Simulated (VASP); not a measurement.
OSZICAR of a VASP run on MgF2 (rutile):

OSZICAR:
```
       N       E                     dE             d eps       ncg     rms          rms(c)
DAV:   1     0.203678630376E+03    0.20368E+03   -0.18173E+04  1016   0.149E+03
DAV:   2    -0.229971051000E+02   -0.22668E+03   -0.21907E+03  1272   0.334E+02
DAV:   3    -0.326185564029E+02   -0.96215E+01   -0.96007E+01  1124   0.728E+01
DAV:   4    -0.326810871554E+02   -0.62531E-01   -0.62517E-01  1088   0.678E+00
DAV:   5    -0.326814820001E+02   -0.39484E-03   -0.39483E-03  1084   0.545E-01    0.102E+01
DAV:   6    -0.299655140205E+02    0.27160E+01   -0.11701E+01  1084   0.261E+01    0.315E+00
DAV:   7    -0.300177395194E+02   -0.52225E-01   -0.12525E-01  1012   0.271E+00    0.198E+00
DAV:   8    -0.300827259437E+02   -0.64986E-01   -0.92927E-02  1056   0.332E+00    0.187E-01
DAV:   9    -0.300853361702E+02   -0.26102E-02   -0.60118E-03  1112   0.592E-01    0.838E-02
DAV:  10    -0.300857470599E+02   -0.41089E-03   -0.49910E-04  1036   0.194E-01    0.218E-02
DAV:  11    -0.300857594321E+02   -0.12372E-04   -0.13442E-04  1116   0.928E-02    0.216E-02
DAV:  12    -0.300857555744E+02    0.38577E-05   -0.62910E-05  1040   0.630E-02    0.415E-03
DAV:  13    -0.300857553804E+02    0.19405E-06   -0.16278E-06   676   0.110E-02
   1 F= -.30085755E+02 E0= -.30085755E+02  d E =-.300858E+02
       N       E                     dE             d eps       ncg     rms          rms(c)
DAV:   1    -0.300899164841E+02   -0.41609E-02   -0.18873E-01   984   0.405E+00    0.480E-01
DAV:   2    -0.300865352432E+02    0.33812E-02   -0.14493E-02  1060   0.989E-01    0.949E-02
DAV:   3    -0.300864372620E+02    0.97981E-04   -0.23183E-04  1048   0.129E-01    0.424E-02
DAV:   4    -0.300864029691E+02    0.34293E-04   -0.55718E-05  1080   0.815E-02    0.837E-03
DAV:   5    -0.300864022036E+02    0.76548E-06   -0.89381E-06  1024   0.249E-02
   2 F= -.30086402E+02 E0= -.30086402E+02  d E =-.646823E-03
       N       E                     dE             d eps       ncg     rms          rms(c)
DAV:   1    -0.300875589087E+02   -0.11559E-02   -0.55752E-02   984   0.220E+00    0.259E-01
DAV:   2    -0.300865790796E+02    0.97983E-03   -0.42302E-03  1056   0.535E-01    0.512E-02
DAV:   3    -0.300865504451E+02    0.28635E-04   -0.67380E-05  1036   0.699E-02    0.230E-02
DAV:   4    -0.300865403042E+02    0.10141E-04   -0.16518E-05  1080   0.444E-02    0.452E-03
DAV:   5    -0.300865399318E+02    0.37236E-06   -0.25415E-06   664   0.135E-02
   3 F= -.30086540E+02 E0= -.30086540E+02  d E =-.784551E-03
```

**Question.** Which electronic solver shows in the log?

**Answer.** It is blocked Davidson (ALGO = Normal, or the opening steps of other solvers). The INCAR had ALGO = Normal.

**Question.** Can the final energy be trusted as converged?

**Answer.** Self-consistency was reached. It stopped with EDIFF = 1E-6, NELM = 100, NSW = 60 and EDIFFG = -0.02 after 3 ionic steps (revPBE GGA, plane waves, VASP's PBE PAW potentials (set 64)).

The compound is MgF2 in the rutile structure. This run relaxes it. Symmetry was kept, so distortions that lower it aren't found. The start is the result of an earlier pass.
